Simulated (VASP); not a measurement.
Write the native input for VASP 6.6.1 that does the following.

```
Task                   : single point
Functional             : PBE
Potentials or basis    : VASP PAW PBE potentials, release 64 (Mg, S)
Cutoff                 : 520 eV
k mesh                 : 3 × 3 × 4
Occupations            : gaussian, width 0.1 eV
Spin                   : no spin polarisation
Dipole correction      : no
Further INCAR settings : ALGO = Normal; EDIFF = 1e-07; NBANDS = 30
```

The structure of MgS3 lies in POSCAR:

```
MgS3
1.0
    5.8216391048      0.0000000000      0.0000000000
   -2.9108195524      5.0416873564      0.0000000000
    0.0000000000      0.0000000000      4.7404296096
Mg S
2 6
Direct
    0.3333333333      0.6666666667      0.2500000000
    0.6666666667      0.3333333333      0.7500000000
    0.8173475104      0.6346950209      0.2500000000
    0.1826524896      0.8173475104      0.7500000000
    0.3653049791      0.1826524896      0.2500000000
    0.1826524896      0.3653049791      0.7500000000
    0.8173475104      0.1826524896      0.2500000000
    0.6346950209      0.8173475104      0.7500000000
```

One way to write it, as run:

INCAR

```
SYSTEM = MgS3
ALGO     = Normal         ! electronic algorithm
EDIFF    = 1E-7           ! SCF threshold, eV
ENCUT    = 520            ! plane-wave cutoff, eV
GGA      = PE             ! functional
ISIF     = 2              ! what is computed and relaxed
ISMEAR   = 0              ! smearing method
LASPH    = .True.         ! aspherical terms in the spheres
LCHARG   = .False.        ! write CHGCAR
LREAL    = .False.        ! projectors in reciprocal space
LWAVE    = .False.        ! write WAVECAR
NBANDS   = 30             ! bands
NELM     = 60             ! most SCF steps
PREC     = Accurate       ! precision mode
SIGMA    = 0.1            ! smearing width, eV
```

KPOINTS

```
k-points
0
Gamma
  3 3 4
  0 0 0
```

Potentials or basis: VASP PAW PBE potentials, release 64 (Mg, S).

Command:

```sh
$ cat potpaw_PBE.64/Mg/POTCAR potpaw_PBE.64/S/POTCAR > POTCAR
$ mpirun -np 1 vasp_std > vasp.out
```

Results of the run:

```json
{"Pressure": "-0.4 GPa", "Largest force": "0.015 eV/Å", "Band gap on the k mesh": "zero (bands 20 and 21 overlap by 1.27 eV)"}
```

Caveat: the k points lie up to 0.42 Å⁻¹ apart, too coarse for converged energies and pressures of a metal.

Wall time 27 s on 1 thread of Intel(R) Xeon(R) Platinum 8488C (Sapphire Rapids), with other jobs on the host, peak memory 0.26 GiB.
